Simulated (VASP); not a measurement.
Band gaps of MgSe (space group F-43m) from VASP (PAW), without and with spin-orbit coupling. LDA and PBEsol are each at their own relaxed cell, r2SCAN at PBEsol's.

The cell of the LDA run:

MgSe is taken in the cubic space group F-43m (No. 216), the zinc blende structure, Pearson symbol cF8. Lattice parameters: a = 5.866 Å, b = 5.866 Å, c = 5.866 Å, α = 90.00°, β = 90.00°, γ = 90.00°. Mg on 4a is surrounded by 4 Se at 2.540 Å (tetrahedral). Se on 4d sees 4 Mg at 2.540 Å (tetrahedral). (Neighbours: up to the widest gap in distance over summed covalent radii, below 1.35, at either atom; cation-cation and far metal-metal contacts left out.)
(The calculation used a cell of 2 atoms; values per cell refer to that cell.)

| level | gap without SOC (eV) | gap with SOC (eV) | shift (eV) |
|---|---|---|---|
| LDA | 2.58 | (withheld) | (withheld) |
| PBEsol | 2.52 | (withheld) | (withheld) |
| r2SCAN | 3.34 | 3.22 | -0.12 |

**Question.** Some entries are withheld; supply them.

**Answer.** 
- PBEsol, gap with SOC (eV): 2.39
- PBEsol, shift (eV): -0.13
- LDA, gap with SOC (eV): 2.45
- LDA, shift (eV): -0.13

Only levels that ran to the end are used. Left out are those held back, those with too coarse a band path, GW runs whose mesh misses a band edge, hybrids' fits of cells that aren't cubic and levels without matching references; a question may draw on a part of the rest.

The structure comes from a computed database's MgSe entry (F-43m); how it stands against other phases isn't given here.
